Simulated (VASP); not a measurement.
Output of a VASP run:

**OSZICAR**
```
...
DAV:   7    -0.703252452052E+02   -0.56773E-04   -0.73330E-05   242   0.911E-02    0.217E-03
DAV:   8    -0.703252382133E+02    0.69919E-05   -0.52259E-05   242   0.767E-02    0.174E-03
DAV:   9    -0.703253061268E+02   -0.67914E-04   -0.17393E-05   241   0.369E-02    0.980E-04
DAV:  10    -0.703253216719E+02   -0.15545E-04   -0.43755E-06   255   0.201E-02    0.872E-04
DAV:  11    -0.703253299660E+02   -0.82942E-05   -0.58489E-06   303   0.252E-02    0.141E-03
DAV:  12    -0.703253374536E+02   -0.74876E-05   -0.13078E-06   245   0.114E-02    0.551E-04
DAV:  13    -0.703253398760E+02   -0.24224E-05   -0.99973E-07   254   0.115E-02    0.177E-04
DAV:  14    -0.703253404920E+02   -0.61595E-06   -0.15815E-07   245   0.469E-03
   3 F= -.70325340E+02 E0= -.70325340E+02  d E =-.301690E-02
       N       E                     dE             d eps       ncg     rms          rms(c)
DAV:   1    -0.703266780218E+02   -0.13381E-02   -0.93388E-02   238   0.217E+00    0.227E-01
DAV:   2    -0.703260647845E+02    0.61324E-03   -0.24770E-03   251   0.439E-01    0.105E-01
DAV:   3    -0.703257034765E+02    0.36131E-03   -0.15685E-03   238   0.327E-01    0.637E-02
DAV:   4    -0.703248415756E+02    0.86190E-03   -0.12288E-03   250   0.269E-01    0.141E-02
DAV:   5    -0.703254096968E+02   -0.56812E-03   -0.13423E-03   240   0.266E-01    0.112E-02
DAV:   6    -0.703256398633E+02   -0.23017E-03   -0.27318E-04   240   0.113E-01    0.700E-03
DAV:   7    -0.703255827760E+02    0.57087E-04   -0.11253E-04   256   0.954E-02    0.248E-03
DAV:   8    -0.703257342642E+02   -0.15149E-03   -0.94846E-05   249   0.814E-02    0.241E-03
DAV:   9    -0.703257196646E+02    0.14600E-04   -0.17735E-05   254   0.435E-02    0.258E-03
DAV:  10    -0.703257709621E+02   -0.51297E-04   -0.13093E-05   287   0.342E-02    0.142E-03
DAV:  11    -0.703257834725E+02   -0.12510E-04   -0.61338E-06   279   0.218E-02    0.530E-04
DAV:  12    -0.703257844341E+02   -0.96157E-06   -0.12276E-06   214   0.112E-02
   4 F= -.70325784E+02 E0= -.70325784E+02  d E =-.443942E-03
       N       E                     dE             d eps       ncg     rms          rms(c)
DAV:   1    -0.703308837068E+02   -0.51002E-02   -0.48916E-01   238   0.497E+00    0.516E-01
DAV:   2    -0.703294416785E+02    0.14420E-02   -0.99317E-03   248   0.867E-01    0.242E-01
DAV:   3    -0.703259930110E+02    0.34487E-02   -0.44982E-03   240   0.545E-01    0.147E-01
DAV:   4    -0.703266992475E+02   -0.70624E-03   -0.30214E-03   262   0.462E-01    0.336E-02
DAV:   5    -0.703247055543E+02    0.19937E-02   -0.31046E-03   243   0.461E-01    0.261E-02
DAV:   6    -0.703255390874E+02   -0.83353E-03   -0.14741E-03   238   0.268E-01    0.176E-02
DAV:   7    -0.703256711639E+02   -0.13208E-03   -0.29878E-04   238   0.159E-01    0.554E-03
DAV:   8    -0.703260088776E+02   -0.33771E-03   -0.33797E-04   248   0.156E-01    0.505E-03
DAV:   9    -0.703259600560E+02    0.48822E-04   -0.91277E-05   246   0.101E-01    0.558E-03
DAV:  10    -0.703261368568E+02   -0.17680E-03   -0.11840E-04   269   0.976E-02    0.365E-03
DAV:  11    -0.703261962363E+02   -0.59380E-04   -0.27338E-05   311   0.487E-02    0.110E-03
DAV:  12    -0.703261895847E+02    0.66516E-05   -0.16598E-05   245   0.383E-02    0.171E-03
DAV:  13    -0.703262065742E+02   -0.16990E-04   -0.72208E-06   270   0.279E-02    0.841E-04
DAV:  14    -0.703262119936E+02   -0.54194E-05   -0.22983E-06   186   0.166E-02    0.564E-04
DAV:  15    -0.703262114746E+02    0.51899E-06   -0.20992E-06   219   0.162E-02
   5 F= -.70326211E+02 E0= -.70326211E+02  d E =-.870983E-03
```

File OUTCAR:
```
------------------------ aborting loop because EDIFF is reached ----------------------------------------
  FORCE on cell =-STRESS in cart. coord.  units (eV):
  Direction    XX          YY          ZZ          XY          YZ          ZX
  --------------------------------------------------------------------------------------
  Total       -0.1315905     -0.1315905     -0.1262047      0.0000000      0.0000000      0.0000000
  in kB       -0.6974398     -0.6974399     -0.6688948      0.0000000      0.0000000      0.0000000
  external PRESSURE =      -0.6879249 kB  Pullay stress =       0.0000000 kB
  volume of cell :      302.29
      direct lattice vectors                 reciprocal lattice vectors
     4.256466486  0.000000000  0.000000000     0.234936655  0.135640730 -0.000000000
    -2.128233243  3.686208410 -0.000000000     0.000000000  0.271281460 -0.000000000
    -0.000000000  0.000000000 19.266343601     0.000000000  0.000000000  0.051903985
 POSITION                                       TOTAL-FORCE (eV/Angst)
 -----------------------------------------------------------------------------------
      2.12824      1.22873      7.90913         0.000000     -0.000000     -0.005816
     -0.00000      2.45747     11.35721         0.000000      0.000000      0.005816
     -0.00000      0.00000      9.63317        -0.000000     -0.000000      0.000000
 -----------------------------------------------------------------------------------
    total drift:                                0.000000     -0.000000      0.000000
  FREE ENERGIE OF THE ION-ELECTRON SYSTEM (eV)
  ---------------------------------------------------
  free  energy   TOTEN  =       -70.3262114746 eV

  energy  without entropy=      -70.3262114746  energy(sigma->0) =      -70.32621147

 reached required accuracy - stopping structural energy minimisation
```
(Selected blocks of OUTCAR.)

**POSCAR**
```
CdI2 monolayer
1
    4.2400000000     0.0000000000     0.0000000000
   -2.1200000000     3.6719480000     0.0000000000
    0.0000000000     0.0000000000    19.4162800000
I Cd
2 1
Direct
  0.6666670000   0.3333330000   0.4120250000
  0.3333330000   0.6666670000   0.5879750000
  0.0000000000   0.0000000000   0.5000000000
```

Q: Reconstruct the remaining input files.

A: This is not unique; one that fits is the input of the run itself, r2SCAN+rVV10, plane waves, VASP's PBE PAW potentials (set 64).

### INCAR
```
ALGO=Normal
BPARAM=11.95
CPARAM=0.0093
EDIFF=1E-6
EDIFFG=-0.02
ENCUT=400
IBRION=2
ISIF=4
ISMEAR=0
LASPH=.TRUE.
LCHARG=.FALSE.
LMAXMIX=4
LMIXTAU=.TRUE.
LREAL=.FALSE.
LUSE_VDW=.TRUE.
LWAVE=.FALSE.
METAGGA=R2SCAN
NELM=100
NSW=60
PREC=Accurate
SIGMA=0.05
SYSTEM=CdI2 monolayer
```

KPOINTS:
```
Automatic mesh
0
Gamma
6 6 1
0 0 0
```

POTCAR, in this order: I Cd (PBE.64 set). Program: vasp_std.

The cell holds a wide vacuum, so values per volume refer to the whole cell.

The cell is a sheet with vacuum, built from a generated structure.
